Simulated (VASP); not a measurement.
Data:

```xyz
2
Lattice="0.0000 2.5700 2.5700 2.5700 0.0000 2.5700 2.5700 2.5700 0.0000" Properties=species:S:1:pos:R:3 pbc="T T T"
Li     0.0000     0.0000     0.0000
Cl     2.5700     2.5700     2.5700
```

Method: PBE GGA, VASP's PBE PAW potentials (set 64) (plane waves; VASP 6.6.1). Numerical set-up: 600 eV cut-off, 8×8×8 Γ-centred mesh, Gaussian smearing of 0.050 eV, potentials Li_sv Cl.

Each row applies one change to this cell, which was not relaxed at these settings and keeps the small stress of the first row; at a fixed cut-off the stress holds a Pulay part, so it need not integrate to ΔE exactly. Stress is in GPa, positive when the cell is compressed; gaps are those on the k-mesh, and 0.00 means metallic.

| change | ΔE (meV/atom) | σxx | σyy | σzz | largest shear component, with its sign (GPa) | gap (eV) |
|---|---|---|---|---|---|---|
| none | 0.0 | 0.09 | 0.09 | 0.09 | 0.00 | 6.31 |
| biaxial strain of -2.0 % in the xy plane | 4.2 | 1.82 | 1.82 | 1.01 | 0.00 | 6.51 |
| biaxial strain of +1.5 % in the xy plane | 1.1 | -0.93 | -0.93 | -0.55 | 0.00 | 6.13 |
| isotropic strain of +3.0 % | 10.9 | -2.29 | -2.29 | -2.29 | 0.00 | 5.83 |
| uniaxial strain of +0.5 % along x | 0.0 | -0.17 | -0.02 | -0.02 | 0.00 | 6.27 |

Failed runs are left out, and for metals the shear rows, which the mesh's noise covers.

The compound is LiCl in the rock salt structure. The cell was not relaxed at this level.
